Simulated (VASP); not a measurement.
These are optB88-vdW, VASP's PBE PAW potentials (set 64) (plane waves; VASP) values and carry that method's errors.

The input files of a VASP run:

**INCAR**
```
AGGAC  =  0.0
ALGO  =  Normal
EDIFF  =  1E-7
EDIFFG  =  -0.01
ENCUT  =  520
GGA  =  BO
IBRION  =  2
ISIF  =  4
ISMEAR  =  1
LASPH  =  T
LCHARG  =  F
LMAXMIX  =  6
LREAL  =  F
LUSE_VDW  =  T
LWAVE  =  F
NELM  =  100
NSW  =  30
PARAM1  =  0.1833333333
PARAM2  =  0.22
PREC  =  Accurate
SIGMA  =  0.1
SYSTEM  =  CuAu
```

File POSCAR:
```
CuAu
1
    2.8901151831     0.0000000000     0.0000000000
    0.0000000000     2.8901151831     0.0000000000
    0.0000000000     0.0000000000     3.5950413939
Cu Au
1 1
Direct
  0.0000000000   0.0000000000   0.0000000000
  0.5000000000   0.5000000000   0.5000000000
```

KPOINTS:
```
Automatic mesh
0
Gamma
13 13 10
0 0 0
```

POTCAR, in this order: Cu Au (PBE.64 set). Program: vasp_std.

Output of the run:

### OSZICAR
```
       N       E                     dE             d eps       ncg     rms          rms(c)
DAV:   1     0.139692341992E+03    0.13969E+03   -0.11422E+04  5214   0.209E+03
DAV:   2     0.278088134459E+01   -0.13691E+03   -0.13042E+03  5173   0.337E+02
DAV:   3    -0.222514060891E+01   -0.50060E+01   -0.49206E+01  6356   0.753E+01
DAV:   4    -0.227852025974E+01   -0.53380E-01   -0.53343E-01  5772   0.662E+00
DAV:   5    -0.228012876038E+01   -0.16085E-02   -0.16085E-02  7623   0.126E+00    0.101E+01
DAV:   6    -0.178839558707E+01    0.49173E+00   -0.69028E+00  5218   0.769E+01    0.497E+00
DAV:   7    -0.148879550106E+01    0.29960E+00   -0.26840E+00  6126   0.826E+01    0.507E+00
DAV:   8    -0.143781213493E+01    0.50983E-01   -0.21829E-01  6736   0.132E+01    0.256E+00
DAV:   9    -0.143138962727E+01    0.64225E-02   -0.26917E-02  7703   0.398E+00    0.250E-01
DAV:  10    -0.143073931109E+01    0.65032E-03   -0.48543E-03  7492   0.108E+00    0.881E-02
DAV:  11    -0.143074776860E+01   -0.84575E-05   -0.10413E-04  7549   0.228E-01    0.320E-02
DAV:  12    -0.143074215292E+01    0.56157E-05   -0.12915E-05  7903   0.938E-02    0.284E-03
DAV:  13    -0.143074203811E+01    0.11481E-06   -0.97279E-07  7349   0.306E-02    0.184E-03
DAV:  14    -0.143074200943E+01    0.28677E-07   -0.24490E-07  3645   0.153E-02
   1 F= -.14307420E+01 E0= -.14308458E+01  d E =-.143074E+01
       N       E                     dE             d eps       ncg     rms          rms(c)
DAV:   1    -0.143088610303E+01   -0.14406E-03   -0.57879E-03  5425   0.727E-01    0.682E-02
DAV:   2    -0.143081704584E+01    0.69057E-04   -0.85835E-05  7388   0.234E-01    0.401E-02
DAV:   3    -0.143079157416E+01    0.25472E-04   -0.90559E-05  6491   0.329E-01    0.258E-02
DAV:   4    -0.143078190266E+01    0.96715E-05   -0.42843E-05  6172   0.233E-01    0.508E-03
DAV:   5    -0.143078199095E+01   -0.88294E-07   -0.14949E-06  5505   0.123E-02    0.311E-03
DAV:   6    -0.143078198624E+01    0.47116E-08   -0.11942E-07  3542   0.952E-03
   2 F= -.14307820E+01 E0= -.14308895E+01  d E =-.399768E-04
       N       E                     dE             d eps       ncg     rms          rms(c)
DAV:   1    -0.143183472800E+01   -0.10527E-02   -0.52164E-02  5418   0.218E+00    0.204E-01
DAV:   2    -0.143121528545E+01    0.61944E-03   -0.77125E-04  7374   0.702E-01    0.120E-01
DAV:   3    -0.143098588677E+01    0.22940E-03   -0.81355E-04  6463   0.985E-01    0.770E-02
DAV:   4    -0.143089936437E+01    0.86522E-04   -0.38327E-04  6171   0.700E-01    0.152E-02
DAV:   5    -0.143090015424E+01   -0.78988E-06   -0.13469E-05  5409   0.367E-02    0.936E-03
DAV:   6    -0.143090013390E+01    0.20344E-07   -0.12790E-06  7169   0.287E-02    0.185E-03
DAV:   7    -0.143090008012E+01    0.53778E-07   -0.17817E-07  3220   0.150E-02
   3 F= -.14309001E+01 E0= -.14310107E+01  d E =-.158071E-03
       N       E                     dE             d eps       ncg     rms          rms(c)
DAV:   1    -0.143489070943E+01   -0.39906E-02   -0.20931E-01  5390   0.438E+00    0.408E-01
DAV:   2    -0.143242517715E+01    0.24655E-02   -0.30575E-03  7345   0.140E+00    0.240E-01
DAV:   3    -0.143150239950E+01    0.92278E-03   -0.32059E-03  6510   0.195E+00    0.152E-01
DAV:   4    -0.143116531877E+01    0.33708E-03   -0.14924E-03  6130   0.139E+00    0.303E-02
DAV:   5    -0.143116852045E+01   -0.32017E-05   -0.53431E-05  5447   0.724E-02    0.187E-02
DAV:   6    -0.143116846574E+01    0.54711E-07   -0.52574E-06  7473   0.590E-02    0.384E-03
DAV:   7    -0.143116826265E+01    0.20309E-06   -0.86264E-07  6555   0.299E-02    0.134E-03
DAV:   8    -0.143116826135E+01    0.13060E-08   -0.34757E-08  2744   0.492E-03
   4 F= -.14311683E+01 E0= -.14312908E+01  d E =-.426252E-03
       N       E                     dE             d eps       ncg     rms          rms(c)
DAV:   1    -0.144690403704E+01   -0.15736E-01   -0.84287E-01  5411   0.879E+00    0.819E-01
DAV:   2    -0.143697053195E+01    0.99335E-02   -0.12110E-02  7308   0.278E+00    0.484E-01
DAV:   3    -0.143310617538E+01    0.38644E-02   -0.12925E-02  6626   0.388E+00    0.306E-01
DAV:   4    -0.143174800482E+01    0.13582E-02   -0.59661E-03  6073   0.283E+00    0.597E-02
DAV:   5    -0.143176285999E+01   -0.14855E-04   -0.22235E-04  5529   0.147E-01    0.396E-02
DAV:   6    -0.143176331708E+01   -0.45709E-06   -0.23923E-05  7465   0.125E-01    0.929E-03
DAV:   7    -0.143176208939E+01    0.12277E-05   -0.42697E-06  7612   0.653E-02    0.301E-03
DAV:   8    -0.143176207114E+01    0.18249E-07   -0.23475E-07  3917   0.143E-02
   5 F= -.14317621E+01 E0= -.14319219E+01  d E =-.102006E-02
```

OUTCAR:
```
------------------------ aborting loop because EDIFF is reached ----------------------------------------
  FORCE on cell =-STRESS in cart. coord.  units (eV):
  Direction    XX          YY          ZZ          XY          YZ          ZX
  --------------------------------------------------------------------------------------
  Total        0.0168649      0.0168649     -0.0114064      0.0000000      0.0000000     -0.0000000
  in kB        0.8998289      0.8998289     -0.6085911      0.0000000      0.0000000     -0.0000000
  external PRESSURE =       0.3970222 kB  Pullay stress =       0.0000000 kB
  volume of cell :       30.03
      direct lattice vectors                 reciprocal lattice vectors
     2.915961491  0.000000000  0.000000000     0.342940057  0.000000000 -0.000000000
     0.000000000  2.915961491  0.000000000     0.000000000  0.342940057 -0.000000000
     0.000000000  0.000000000  3.531592857    -0.000000000  0.000000000  0.283158348
 POSITION                                       TOTAL-FORCE (eV/Angst)
 -----------------------------------------------------------------------------------
      0.00000      0.00000      0.00000        -0.000000     -0.000000      0.000000
      1.45798      1.45798      1.76580         0.000000      0.000000      0.000000
 -----------------------------------------------------------------------------------
    total drift:                                0.000000      0.000000     -0.000000
  FREE ENERGIE OF THE ION-ELECTRON SYSTEM (eV)
  ---------------------------------------------------
  free  energy   TOTEN  =        -1.4317620711 eV

  energy  without entropy=       -1.4322416606  energy(sigma->0) =       -1.43192193

 reached required accuracy - stopping structural energy minimisation
```
(Selected blocks of OUTCAR.)

CONTCAR:
```
CuAu
   1.00000000000000
     2.9159614912231664    0.0000000000000000    0.0000000000000001
     0.0000000000000000    2.9159614912231664    0.0000000000000000
     0.0000000000000001    0.0000000000000004    3.5315928571492226
  Cu              Au
     1     1
Direct
     0.0000000000000000    0.0000000000000000    0.0000000000000000
     0.5000000000000000    0.5000000000000000    0.5000000000000000
```

The compound is CuAu in the L1_0 structure. This run relaxes it. Symmetry was kept, so distortions that lower it aren't found.
